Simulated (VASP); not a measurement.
Input:

```
Ru
1.0
    1.33826    -2.31793     0.00000
    1.33826     2.31793     0.00000
    0.00000     0.00000     4.22084
Ru
2
Direct
  0.33333   0.66667   0.25000
  0.66667   0.33333   0.75000
```

Level of theory: LDA (Ceperley-Alder, Perdew-Zunger), VASP's LDA PAW potentials (set 64) (plane waves; VASP). Run with 480 eV cut-off, 18×18×10 Γ-centred mesh, first-order Methfessel-Paxton smearing of 0.10 eV, potentials Ru_pv.

Each row applies one change to this cell, which was relaxed at other settings and keeps the small stress of the first row; at a fixed cut-off the stress holds a Pulay part. The lattice is held fixed, so ΔE is the work done against the force on the moved atom. Stress is in GPa, positive when the cell is compressed.

| change | ΔE (meV/atom) | σxx | σyy | σzz | largest shear component, with its sign (GPa) | largest force (eV/Å) |
|---|---|---|---|---|---|---|
| none | 0.0 | 0.35 | 0.35 | 1.61 | 0.00 | 0.000 |
| atom 2 (Ru) moved by 0.020 Å along x | 0.8 | 0.35 | 0.37 | 1.66 | -0.37 | 0.162 |
| atom 2 (Ru) moved by -0.020 Å along x | 0.8 | 0.35 | 0.37 | 1.66 | 0.37 | 0.162 |
| atom 2 (Ru) moved by 0.040 Å along x | 3.2 | 0.34 | 0.42 | 1.79 | -0.80 | 0.318 |
| atom 2 (Ru) moved by -0.040 Å along x | 3.2 | 0.34 | 0.42 | 1.79 | 0.80 | 0.318 |
| atom 2 (Ru) moved by 0.070 Å along x | 9.7 | 0.40 | 0.58 | 2.19 | -1.49 | 0.552 |
| atom 2 (Ru) moved by -0.070 Å along x | 9.7 | 0.40 | 0.58 | 2.19 | 1.49 | 0.552 |
| atom 2 (Ru) moved by 0.100 Å along x | 19.7 | 0.54 | 0.73 | 2.77 | -2.08 | 0.792 |
| atom 2 (Ru) moved by -0.100 Å along x | 19.7 | 0.54 | 0.73 | 2.77 | 2.08 | 0.792 |
| atom 2 (Ru) moved by 0.140 Å along x | 38.7 | 0.72 | 1.01 | 3.92 | -2.84 | 1.100 |
| atom 2 (Ru) moved by -0.140 Å along x | 38.7 | 0.72 | 1.01 | 3.92 | 2.84 | 1.100 |
| atom 2 (Ru) moved by 0.180 Å along x | 63.6 | 0.83 | 1.33 | 5.59 | -3.68 | 1.382 |
| atom 2 (Ru) moved by -0.180 Å along x | 63.6 | 0.83 | 1.33 | 5.59 | 3.68 | 1.382 |

Failed runs are left out, and for metals the shear rows, which the mesh's noise covers.

The compound is Ru in the hcp structure.
